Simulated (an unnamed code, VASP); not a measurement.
# Ba2Sr3TiMo3O13 (1 units of BaTiO3 (001), BaO faces on SrMoO3(001)): VASP beside the unnamed code, part 2 of 2

Aim: how closely do two programs agree when they are given the same cell, functional and k mesh? The structure shown is the end of the VASP relaxation below.

VASP 6.6.1 and the unnamed code.

So far: Starting point; VASP: relaxation, PBE.

### Step 3. The unnamed code: single point, PBE

Level of this step: the unnamed code beside VASP: Kohn-Sham DFT, plane waves, PBE (unnamed code).

The unnamed code runs on its default PAW (the set named soft_2) files.

The same cell, functional, mesh and smearing now go to the unnamed code, which takes its cutoff from its data sets.

Input file input.yaml:

```yaml
crystal:
  lattice:
    - [4.0, 0.0, 0.0]
    - [0.0, 4.0, 0.0]
    - [0.0, 0.0, 33.8654052]
  atoms:
    - { symbol: Sr, position: [0.0, 0.0, 0.26720386] }
    - { symbol: Sr, position: [0.0, 0.0, 0.38148975] }
    - { symbol: Sr, position: [0.0, 0.0, 0.49960292] }
    - { symbol: O, position: [0.5, 0.5, 0.25968955] }
    - { symbol: O, position: [0.0, 0.5, 0.3200502] }
    - { symbol: O, position: [0.5, 0.0, 0.3200502] }
    - { symbol: O, position: [0.5, 0.5, 0.37975954] }
    - { symbol: O, position: [0.0, 0.5, 0.43851808] }
    - { symbol: O, position: [0.5, 0.0, 0.43851808] }
    - { symbol: O, position: [0.5, 0.5, 0.49768957] }
    - { symbol: O, position: [0.0, 0.5, 0.55641287] }
    - { symbol: O, position: [0.5, 0.0, 0.55641287] }
    - { symbol: O, position: [0.5, 0.5, 0.61819307] }
    - { symbol: O, position: [0.0, 0.5, 0.67955135] }
    - { symbol: O, position: [0.5, 0.0, 0.67955135] }
    - { symbol: O, position: [0.5, 0.5, 0.738148] }
    - { symbol: Mo, position: [0.5, 0.5, 0.31975265] }
    - { symbol: Mo, position: [0.5, 0.5, 0.43877202] }
    - { symbol: Mo, position: [0.5, 0.5, 0.55776221] }
    - { symbol: Ba, position: [0.0, 0.0, 0.62010618] }
    - { symbol: Ba, position: [0.0, 0.0, 0.73674552] }
    - { symbol: Ti, position: [0.5, 0.5, 0.68091741] }
hamiltonian:
  xc: pbe
  pseudopotentials: { kind: paw }
kpoints:
  mp_grid: { grid: [8, 8, 1] }
scf:
  occupations: { method: fermi_dirac, width: 0.1 }
  n_extra_bands: 9
efield:
  axis: 3
  dipole_correction: true
  ramp_width: 0.04
output:
  forces: true
  eigenvalues: true
  write_density: true
  write_potential: true
  elf: true
  volumetric_format: npy
```

Launch:

```console
dft run input.yaml --threads 4 --pin off --max-ram 18432MiB --backend cpu --events-out ev --progress --plain --runs-dir out
```

Numbers of over 12 decimals in the logs are rounded to 6 here.

The log of the run:

```text
scf.n_extra_bands = 9 over 91 filled bands (N_el = 182.0): the run solves 100 bands
Engine: dft, aarch64-unknown-linux-gnu
Pseudopotentials: kind: paw
Pseudopotential: Sr, paw, valence charge 10, recommended cutoff 420 eV (normal), Sr.paw
Pseudopotential: O, paw, valence charge 6, recommended cutoff 420 eV (normal), O.paw
Pseudopotential: Mo, paw, valence charge 14, recommended cutoff 420 eV (normal), Mo.paw
Pseudopotential: Ba, paw, valence charge 10, recommended cutoff 420 eV (normal), Ba.paw
Pseudopotential: Ti, paw, valence charge 12, recommended cutoff 420 eV (normal), Ti.paw
Functional definition: PBE
  parameter kappa = 0.804
  parameter beta = 0.066725
  exchange = pbe_x(kappa = kappa, mu = beta*pi^2/3)
  correlation = pbe_c(beta = beta)
Crystal: 22 atoms, lattice volume = 541.846 Å³
Basis set: ecut = 420 eV, 10593 PW (Γ), exchange–correlation on 54×54×480 points (8 copies of the dense FFT grid, shifted against one another)
Bands: 100, of which v1, the nominal top of the filled ones, is band 91 counted from 1 (90 counted from 0)
Symmetry: 8 space group operations
Space group: P4mm (ITA 99), of the structure as read, at distance tolerance 8.2e-5 Å
k-points: 15 of 64
Non-local potential: Sr, projectors of the file, l = 0: 3, l = 1: 2, l = 2: 2
Non-local potential: O, projectors of the file, l = 0: 2, l = 1: 2, l = 2: 1
Non-local potential: Mo, projectors of the file, l = 0: 3, l = 1: 2, l = 2: 2, l = 3: 1
Non-local potential: Ba, projectors of the file, l = 0: 3, l = 1: 2, l = 2: 2, l = 3: 2
Non-local potential: Ti, projectors of the file, l = 0: 3, l = 1: 2, l = 2: 3, l = 3: 1
PAW form: soft (Blöchl's): semilocal exchange-correlation on the pseudo side does not see the compensation charge
PAW one-centre angular grid: Sr, 110 points (default); XC on 64 Gauss nodes
PAW one-centre angular grid: O, 110 points (default); XC on 64 Gauss nodes
PAW one-centre angular grid: Mo, 590 points (default); XC on 64 Gauss nodes
PAW one-centre angular grid: Ba, 194 points (default); XC on 64 Gauss nodes
PAW one-centre angular grid: Ti, 590 points (default); XC on 64 Gauss nodes
Initial density: superposition of atomic densities (neutral atoms: chi_scale 0, normalization atom), corrected by the library's trained network
Initial wavefunctions: pseudopotential atomic-orbital guess
Functional: x = pbe(κ = 0.804, μ = 0.219515), c = pbe(β = 0.066725)
SCF iter   1: F=—  HF=-47299.940367 eV  |F-HF|=—  |Δ(HF+E_count)|=         —  Δρ=5.10e-3  dr2=2.02e0  ethr=1.77e-3  p=0.072 e·Å  D=2.40e-2 V/Å  ΔV_dip=-0.81 eV  dr2_dipole=7.50e-1  V_vac-E_F(+/−)=1.35/2.16 eV  ⟨swp⟩=7.9  Hψ=7294  notcnv=0
efield: sawtooth ramp at fractional position 0.9789 (placed from the atoms, in the widest stretch of the axis that holds none; the zero of the levels goes with the place), width 0.0400; the density the first Hamiltonian is built on has a dipole p = 0.072 e·Å; the dipole correction subtracts the counter field D = 2.40e-2 V/Å, which shifts the + side's vacuum level by -0.81 eV against the − side's; the planar-averaged density in the ramp window peaks in size at 1.1e-5 e/Å³
preconditioner: auto → LDOS  [metal: Δε(μ)=0.149 eV  Ē_g=10.695 eV  σ=0.100 eV  W_gap=0.33  n_scr=112 (ndim 8)  ℏωp=18.9 eV  f_vac=0.441  D(μ)=5.03/eV (n_scr^D=12)  β→1.0]
SCF iter   2: F=—  HF=-47299.935373 eV  |F-HF|=—  |Δ(HF+E_count)|=   4.99e-3  Δρ=3.77e-3  dr2=6.42e-1  ethr=1.11e-3  p=0.022 e·Å  D=7.24e-3 V/Å  ΔV_dip=-0.25 eV  dr2_dipole=4.43e-2  V_vac-E_F(+/−)=1.18/1.42 eV  ⟨swp⟩=1.7  Hψ=1883  notcnv=0
SCF iter   3: F=—  HF=-47299.919742 eV  |F-HF|=—  |Δ(HF+E_count)|=   1.56e-2  Δρ=1.54e-3  dr2=2.24e-2  ethr=3.53e-4  p=0.034 e·Å  D=1.13e-2 V/Å  ΔV_dip=-0.38 eV  dr2_dipole=7.07e-4  V_vac-E_F(+/−)=1.28/1.67 eV  ⟨swp⟩=2.3  Hψ=1989  notcnv=0
SCF iter   4: F=—  HF=-47299.918192 eV  |F-HF|=—  |Δ(HF+E_count)|=   1.55e-3  Δρ=6.97e-4  dr2=3.31e-3  ethr=1.23e-5  p=0.028 e·Å  D=9.40e-3 V/Å  ΔV_dip=-0.32 eV  dr2_dipole=2.00e-5  V_vac-E_F(+/−)=1.30/1.62 eV  ⟨swp⟩=2.0  Hψ=2598  notcnv=0
SCF iter   5: F=—  HF=-47299.917696 eV  |F-HF|=—  |Δ(HF+E_count)|=   4.96e-4  Δρ=1.27e-4  dr2=3.49e-4  ethr=1.82e-6  p=0.028 e·Å  D=9.51e-3 V/Å  ΔV_dip=-0.32 eV  dr2_dipole=1.64e-4  V_vac-E_F(+/−)=1.28/1.60 eV  ⟨swp⟩=2.1  Hψ=2623  notcnv=0
SCF iter   6: F=—  HF=-47299.917754 eV  |F-HF|=—  |Δ(HF+E_count)|=   5.85e-5  Δρ=1.26e-4  dr2=1.22e-4  ethr=1.91e-7  p=0.029 e·Å  D=9.55e-3 V/Å  ΔV_dip=-0.32 eV  dr2_dipole=1.29e-5  V_vac-E_F(+/−)=1.26/1.59 eV  ⟨swp⟩=2.3  Hψ=2703  notcnv=0
SCF iter   7: F=—  HF=-47299.917776 eV  |F-HF|=—  |Δ(HF+E_count)|=   2.16e-5  Δρ=6.46e-5  dr2=3.68e-5  ethr=6.68e-8  p=0.029 e·Å  D=9.65e-3 V/Å  ΔV_dip=-0.33 eV  dr2_dipole=4.90e-6  V_vac-E_F(+/−)=1.25/1.58 eV  ⟨swp⟩=2.3  Hψ=2472  notcnv=0
SCF iter   8: F=—  HF=-47299.919612 eV  |F-HF|=—  |Δ(HF+E_count)|=   1.84e-3  Δρ=1.82e-5  dr2=7.47e-6  ethr=2.02e-8  p=0.029 e·Å  D=9.78e-3 V/Å  ΔV_dip=-0.33 eV  dr2_dipole=6.16e-6  V_vac-E_F(+/−)=1.24/1.57 eV  ⟨swp⟩=2.1  Hψ=2923  notcnv=0
SCF iter   9: F=—  HF=-47299.919612 eV  |F-HF|=—  |Δ(HF+E_count)|=   2.85e-7  Δρ=6.79e-6  dr2=1.81e-6  ethr=4.10e-9  p=0.030 e·Å  D=9.97e-3 V/Å  ΔV_dip=-0.34 eV  dr2_dipole=1.53e-6  V_vac-E_F(+/−)=1.23/1.57 eV  ⟨swp⟩=2.3  Hψ=1907  notcnv=0
SCF iter  10: F=—  HF=-47299.919612 eV  |F-HF|=—  |Δ(HF+E_count)|=   1.46e-7  Δρ=3.98e-6  dr2=2.43e-7  ethr=9.96e-10  p=0.030 e·Å  D=1.01e-2 V/Å  ΔV_dip=-0.34 eV  dr2_dipole=2.21e-7  V_vac-E_F(+/−)=1.23/1.57 eV  ⟨swp⟩=2.4  Hψ=2191  notcnv=0
SCF iter  11: F=-47299.919612 eV  HF=-47299.919612 eV  |F-HF|=1.75e-8  |Δ(HF+E_count)|=   4.67e-8  Δρ=1.94e-6  dr2=2.10e-8  ethr=5.49e-11  p=0.030 e·Å  D=1.02e-2 V/Å  ΔV_dip=-0.34 eV  dr2_dipole=1.65e-8  V_vac-E_F(+/−)=1.23/1.57 eV  ⟨swp⟩=12.4  Hψ=14408  notcnv=0
WARN: efield: at this solve's end the planar-averaged density reaches 1.66e-5 e/Å³ inside the ramp window [0.9494, 0.0484] (bound 1e-5 e/Å³); by the running means of the window's planes the mean density over a ramp is at most 1.64e-5 e/Å³, which is held to the bound (the quickstart, § The vacuum guard, A window that rings); the window's nearer edge stands 7.15 Å from this solve's nearest atom along the axis. Its work [...]
SCF 1 converged in 11 iterations: F = -47299.919612 eV  dr2 = 2.10e-8
  greatest PAW one-centre occupation: 0.999 electrons in one spin orbital (limit 2), on the Ti atom at site 21 (counted from 0), in its partial waves of l = 0
WARN: The output density's exchange-correlation potential varies sharply where the density is thin. Do not read a vacuum level from v_tot or v_xc, or from such a field of the output density. On a cell that repeats whose density bears no net charge and no dipole along the vacuum's axis use v_es (v_loc + v_h of the components); under efield.dipole_correction with no amplitude use v_es + v_field, which holds any externa [...]
SCF converged after 11 iterations
Free energy (F): -47299.919612 eV
Harris-Foulkes:  -47299.919612 eV  (|F-HF|=1.75e-8)
Internal energy: -47299.725049 eV  (E = F + TS)
E sigma→0 (E₀):  -47299.822331 eV
Entropy (-TS):   -0.194563 eV (-8.844 meV/atom)
Fermi energy:    6.484870 eV
Dipole field:    D = 0.010270 V/Å  (p = 0.030751 e·Å, saw-weighted, corrected)
Work function:   Φ+ = 1.2257 eV   Φ− = 1.5742 eV
Levels:          The Fermi level and band energies are counted from a zero that moves with the ramp; work functions are not
Vacuum region:   at the solve's end the planar-averaged density reaches 1.66e-5 e/Å³ inside the ramp window [0.9494, 0.0484] (bound 1e-5 e/Å³); by the running means of the window's planes the mean density over a ramp is at most 1.64e-5 e/Å³, which is held to the bound (the quickstart, § The vacuum guard, A window that rings)
--- Per-component energies (eV) ---
  E_band       = -1890.250824
  E_kinetic    = 4945.331479
  E_local      = -256249.441098  (includes V_loc(G=0)·N_el)
  E_nonlocal   = 1769.948868
  E_hartree    = 125847.193482
  E_xc         = -2470.470188
  E_vxc        = -2800.096197  (∫ρ·V_xc dr)
  E_paw        = -31235.199191  (= ΣΔE_a)
  E_vpaw       = -1250.458014  (= ΣTr[D̂ρ^β])
  E_aug_tail   = 0.032023  (compensation charges beyond the density's cutoff)
  E_efield     = 0.000158  (sawtooth field / dipole correction)
  E_vefield    = 0.089849  (∫n·V_field dr)
  E_ewald      = 110092.879417
  E_smearing   = -0.194563  (= −TS)
  E_closure    = -0.000000  (closes the sum)
  Σ components = -47299.919612   (vs F -47299.919612, Δ=0.00e0)
--- Forces (eV/Å), atoms counted from 1 ---
  atom   1  Sr     0.00000000     0.00000000     0.02365844
  atom   2  Sr     0.00000000     0.00000000     0.00444137
  atom   3  Sr     0.00000000     0.00000000     0.02174703
  atom   4  O      0.00000000     0.00000000     0.21914318
  atom   5  O      0.00000000     0.00000000    -0.02360204
  atom   6  O      0.00000000     0.00000000    -0.02360204
  atom   7  O     -0.00000000     0.00000000     0.03680567
  atom   8  O      0.00000000     0.00000000     0.00288080
  atom   9  O     -0.00000000     0.00000000     0.00288080
  atom  10  O      0.00000000     0.00000000    -0.06182763
  atom  11  O     -0.00000000     0.00000000     0.01955466
  atom  12  O      0.00000000     0.00000000     0.01955466
  atom  13  O      0.00000000     0.00000000    -0.06594097
  atom  14  O     -0.00000000     0.00000000     0.03244331
  atom  15  O     -0.00000000     0.00000000     0.03244331
  atom  16  O      0.00000000     0.00000000    -0.26352086
  atom  17  Mo     0.00000000     0.00000000    -0.00039016
  atom  18  Mo     0.00000000     0.00000000    -0.00329778
  atom  19  Mo     0.00000000     0.00000000    -0.05131134
  atom  20  Ba     0.00000000     0.00000000    -0.00454397
  atom  21  Ba     0.00000000     0.00000000    -0.09668420
  atom  22  Ti     0.00000000     0.00000000     0.17907916
  max |Σ_I F_I| component: 8.86e-5 eV/Å
--- Band table (eV; the first three rows and the last of 15) ---
  k-point 0: bands = [... 87 lower, 3.7491, 4.5995, 4.6926, 4.8287, 5.2280, 5.2280, 6.0522, 6.0522, ... 5 higher]
  k-point 1: bands = [... 87 lower, 3.6869, 5.0498, 5.1309, 5.2301, 5.2957, 5.4832, 6.0668, 6.1633, ... 5 higher]
  k-point 2: bands = [... 87 lower, 3.7577, 5.2814, 5.9560, 5.9984, 6.1359, 6.1656, 6.1857, 6.5965, ... 5 higher]
  k-point 14: bands = [... 87 lower, 3.9784, 7.3592, 7.3592, 7.6673, 7.6673, 7.9514, 7.9778, 7.9778, ... 5 higher]
```

It took 44 s on 4 threads of Arm Neoverse V1, shared host; peak memory 1.8 GiB.

### Step 4. Comparison

Known differences besides the potentials themselves: the data sets hold 182 valence electrons in the unnamed code (default PAW (the set named soft_2) files) and 150 in VASP; the cutoff is 420 eV in the unnamed code and 400 eV in VASP (PREC = Normal, projectors in real space); VASP leaves aspherical gradient terms in its spheres out (LASPH is not set), the unnamed code keeps them. Total energies have different zeros and are not compared.

At this near-relaxed geometry the largest component of a force difference is 256 meV/Å. VASP's last cycles still show a density residual of 4e-03, so its state may not be settled.

### Step 5. Summary of results

| Item | Value |
| --- | --- |
| r.m.s. force difference (single point, PBE) | 50 meV/Å |

The r.m.s. force difference is 50 meV/Å (single point, PBE), beyond the 12 meV/Å picked in this series as the mark of a large difference. What causes the difference of the single point, PBE pair stays open here. 2 further runs of this series are not shown here. Such differences can come from data sets, numerical settings and the points named under the comparisons, not from the functional's error against experiment.

[Lines on the potential files, build, host, timing and source positions are cut from VASP's logs without a mark.]

[Logs are printed without paths, hosts, clocks, repeated set-up lines and the standing remarks that a program may print on its own settings, such as how far it seeks lower states.]

[Hosts, paths, dates, database ids (printed as entryN), source tags and the programs' standing remarks are cut or masked in the printed files.]
